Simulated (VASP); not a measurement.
Level of theory: PBE GGA, VASP's PBE PAW potentials (set 64) (plane waves; VASP 6.6.1).

Input for VASP

**INCAR**
```
# general
SYSTEM  = Ga4AsSb3
PREC    = Accurate
ENCUT   = 400   # plane-wave cut-off (eV)
LREAL   = F   # projection in real space or not
LASPH   = T   # aspherical one-centre terms

# electronic loop
EDIFF   = 1E-6   # SCF stop (eV)
NELM    = 100   # most electronic steps
ALGO    = Normal   # blocked Davidson
LMAXMIX = 4

# smearing
ISMEAR  = 1   # Methfessel-Paxton
SIGMA   = 0.1   # width (eV)

# functional
GGA     = PE   # PBE

# ions
IBRION  = 2
NSW     = 60   # most ionic steps
ISIF    = 3   # ions, shape and volume
EDIFFG  = -0.02   # ionic stop

# output
LWAVE   = F
LCHARG  = F
```

### POSCAR
```
Ga4AsSb3
1
    6.1117760914     0.0000000000     0.0000000000
   -0.0000000000     6.1117760914    -0.0000000000
   -0.0000000000    -0.0000000000     6.1117760914
Ga Sb As
4 3 1
Direct
  0.0088351649   0.9911648351   0.9911648351
  0.4911648351   0.5088351649   0.9911648351
  0.4911648351   0.9911648351   0.5088351649
  0.0088351649   0.5088351649   0.5088351649
  0.2500000000   0.2500000000   0.2500000000
  0.7500000000   0.7500000000   0.2500000000
  0.7500000000   0.2500000000   0.7500000000
  0.2500000000   0.7500000000   0.7500000000
```

File KPOINTS:
```
kpoints
0
Gamma
5 5 5
```

POTCAR, in this order: Ga_d Sb As (PBE.64 set). Program: vasp_std.

The resulting files:

OSZICAR:
```
       N       E                     dE             d eps       ncg     rms          rms(c)
DAV:   1     0.533921760678E+03    0.53392E+03   -0.28392E+04   868   0.184E+03
DAV:   2     0.510069714485E+02   -0.48291E+03   -0.47326E+03   935   0.470E+02
DAV:   3    -0.260067408671E+02   -0.77014E+02   -0.74460E+02   985   0.148E+02
DAV:   4    -0.303176777417E+02   -0.43109E+01   -0.42761E+01  1026   0.360E+01
DAV:   5    -0.304877792590E+02   -0.17010E+00   -0.16968E+00  1146   0.683E+00    0.593E+00
DAV:   6    -0.302476779274E+02    0.24010E+00   -0.53049E-01  1091   0.685E+00    0.362E+00
DAV:   7    -0.302093973596E+02    0.38281E-01   -0.31030E-01   975   0.245E+00    0.763E-01
DAV:   8    -0.302112026786E+02   -0.18053E-02   -0.54041E-02  1086   0.202E+00    0.148E-01
DAV:   9    -0.302129664572E+02   -0.17638E-02   -0.86248E-03  1053   0.753E-01    0.809E-02
DAV:  10    -0.302134177720E+02   -0.45131E-03   -0.89343E-04  1149   0.180E-01    0.401E-02
DAV:  11    -0.302136985029E+02   -0.28073E-03   -0.34185E-04   967   0.652E-02    0.148E-02
DAV:  12    -0.302137240515E+02   -0.25549E-04   -0.38803E-05  1001   0.330E-02    0.467E-03
DAV:  13    -0.302137273834E+02   -0.33319E-05   -0.87356E-06   818   0.114E-02    0.234E-03
DAV:  14    -0.302137279416E+02   -0.55826E-06   -0.53920E-07   563   0.460E-03
   1 F= -.30213728E+02 E0= -.30213701E+02  d E =-.302137E+02
       N       E                     dE             d eps       ncg     rms          rms(c)
DAV:   1    -0.302598339826E+02   -0.46107E-01   -0.66805E-01  1024   0.879E+00    0.124E+00
DAV:   2    -0.302252892513E+02    0.34545E-01   -0.96363E-02   992   0.372E+00    0.572E-01
DAV:   3    -0.302161571934E+02    0.91321E-02   -0.13868E-02  1053   0.118E+00    0.121E-01
DAV:   4    -0.302152927250E+02    0.86447E-03   -0.26097E-03   998   0.473E-01    0.380E-02
DAV:   5    -0.302152594406E+02    0.33284E-04   -0.14666E-04  1300   0.925E-02    0.187E-02
DAV:   6    -0.302152526664E+02    0.67742E-05   -0.43411E-05  1131   0.537E-02    0.546E-03
DAV:   7    -0.302152533945E+02   -0.72806E-06   -0.35846E-06   789   0.118E-02
   2 F= -.30215253E+02 E0= -.30215212E+02  d E =-.152545E-02
```

File OUTCAR:
```
------------------------ aborting loop because EDIFF is reached ----------------------------------------
  FORCE on cell =-STRESS in cart. coord.  units (eV):
  Direction    XX          YY          ZZ          XY          YZ          ZX
  --------------------------------------------------------------------------------------
  Total        0.0495793      0.0495793      0.0495793      0.0000000      0.0000000      0.0000000
  in kB        0.3509936      0.3509936      0.3509936      0.0000000      0.0000000      0.0000000
  external PRESSURE =       0.3509936 kB  Pullay stress =       0.0000000 kB
  volume of cell :      226.31
      direct lattice vectors                 reciprocal lattice vectors
     6.094020023  0.000000000 -0.000000000     0.164095293  0.000000000  0.000000000
     0.000000000  6.094020023  0.000000000     0.000000000  0.164095293  0.000000000
    -0.000000000  0.000000000  6.094020023     0.000000000  0.000000000  0.164095293
 POSITION                                       TOTAL-FORCE (eV/Angst)
 -----------------------------------------------------------------------------------
      0.05344      6.04058      6.04058        -0.001418      0.001418      0.001418
      2.99357      3.10045      6.04058         0.001418     -0.001418      0.001418
      2.99357      6.04058      3.10045         0.001418      0.001418     -0.001418
      0.05344      3.10045      3.10045        -0.001418     -0.001418     -0.001418
      1.52351      1.52351      1.52351        -0.000000      0.000000      0.000000
      4.57052      4.57052      1.52351        -0.000000     -0.000000     -0.000000
      4.57052      1.52351      4.57052        -0.000000     -0.000000      0.000000
      1.52351      4.57052      4.57052        -0.000000      0.000000      0.000000
 -----------------------------------------------------------------------------------
    total drift:                               -0.000000     -0.000000      0.000000
  FREE ENERGIE OF THE ION-ELECTRON SYSTEM (eV)
  ---------------------------------------------------
  free  energy   TOTEN  =       -30.2152533945 eV

  energy  without entropy=      -30.2151285111  energy(sigma->0) =      -30.21521177

 reached required accuracy - stopping structural energy minimisation
```
(Selected blocks of OUTCAR.)

CONTCAR:
```
Ga4AsSb3
   1.00000000000000
     6.0940200228078290    0.0000000000000000   -0.0000000000000000
     0.0000000000000000    6.0940200228078290    0.0000000000000000
    -0.0000000000000000    0.0000000000000000    6.0940200228078290
  Ga              Sb              As
     4     3     1
Direct
     0.0087687668378471    0.9912312331621529    0.9912312331621529
     0.4912312331621529    0.5087687668378471    0.9912312331621529
     0.4912312331621529    0.9912312331621529    0.5087687668378471
     0.0087687668378471    0.5087687668378471    0.5087687668378471
     0.2500000000000000    0.2500000000000000    0.2500000000000000
     0.7500000000000000    0.7500000000000000    0.2500000000000000
     0.7500000000000000    0.2500000000000000    0.7500000000000000
     0.2500000000000000    0.7500000000000000    0.7500000000000000
```
